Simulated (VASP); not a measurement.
These are optB88-vdW, VASP's PBE PAW potentials (set 64) (plane waves; VASP) values and carry that method's errors.

Input for VASP

### KPOINTS
```
Automatic mesh
0
gamma
 15 15 15
0 0 0
```

File POSCAR:
```
V
1
   -1.5524600000     1.5365920000     1.5171490000
    1.5524600000    -1.5365920000     1.5171490000
    1.5524600000     1.5365920000    -1.5171490000
V
1
Direct
  0.0000000000   0.0000000000   0.0000000000
```

**INCAR**
```
! general
SYSTEM    =  V
PREC      =  Accurate
ENCUT     =  400   ! plane-wave cut-off (eV)
LREAL     =  .FALSE.   ! projection in real space or not
LASPH     =  .TRUE.

! electronic loop
EDIFF     =  1E-6   ! SCF stop (eV)
NELM      =  100
ALGO      =  Normal   ! blocked Davidson
LMAXMIX   =  4

! smearing
ISMEAR    =  1
SIGMA     =  0.1   ! width (eV)

! functional
GGA       =  BO
LUSE_VDW  =  .TRUE.
AGGAC     =  0.0
PARAM1    =  0.1833333333
PARAM2    =  0.22

! ions
ISIF      =  2   ! forces and stress, cell fixed

! output
LWAVE     =  .FALSE.
LCHARG    =  .FALSE.
```

POTCAR, in this order: V_sv (PBE.64 set). Program: vasp_std.

Task: What does the run give for the energy per atom (σ→0), pressure, band gap (on the k-mesh)?

Result: 
```yaml
energy per atom (σ→0): -550.5 kJ/mol-atom
band gap (on the k-mesh): none (metal, semimetal or under 0.01 eV)
pressure: -14.96 GPa
```

OSZICAR:
```
...
DAV:   5    -0.702553441599E+01   -0.66873E-04   -0.66872E-04 10662   0.370E-01    0.161E+01
DAV:   6    -0.572990327066E+01    0.12956E+01   -0.58459E+00 10282   0.348E+01    0.133E+00
DAV:   7    -0.571278866339E+01    0.17115E-01   -0.34405E-02 10286   0.317E+00    0.899E-01
DAV:   8    -0.570553282800E+01    0.72558E-02   -0.79556E-03 10338   0.144E+00    0.701E-02
DAV:   9    -0.570563317493E+01   -0.10035E-03   -0.12557E-04 10326   0.168E-01    0.281E-02
DAV:  10    -0.570564268035E+01   -0.95054E-05   -0.24632E-05 10276   0.636E-02    0.291E-03
DAV:  11    -0.570564365548E+01   -0.97513E-06   -0.16680E-07  5300   0.711E-03
   1 F= -.57056437E+01 E0= -.57059591E+01  d E =0.946362E-03
```

The compound is V in the bcc structure. The cell was not relaxed at this level: the bcc lattice is strained to an orthorhombic shape (space group Immm), with its one atom on the lattice site. The run is one of a series of settings (AGGAC = 0.0, GGA = BO, LUSE_VDW = .TRUE., PARAM1 = 0.1833333333, PARAM2 = 0.22 against the base run), some of them coarse on purpose. The run is not spin-polarised, so no magnetic state was tried.
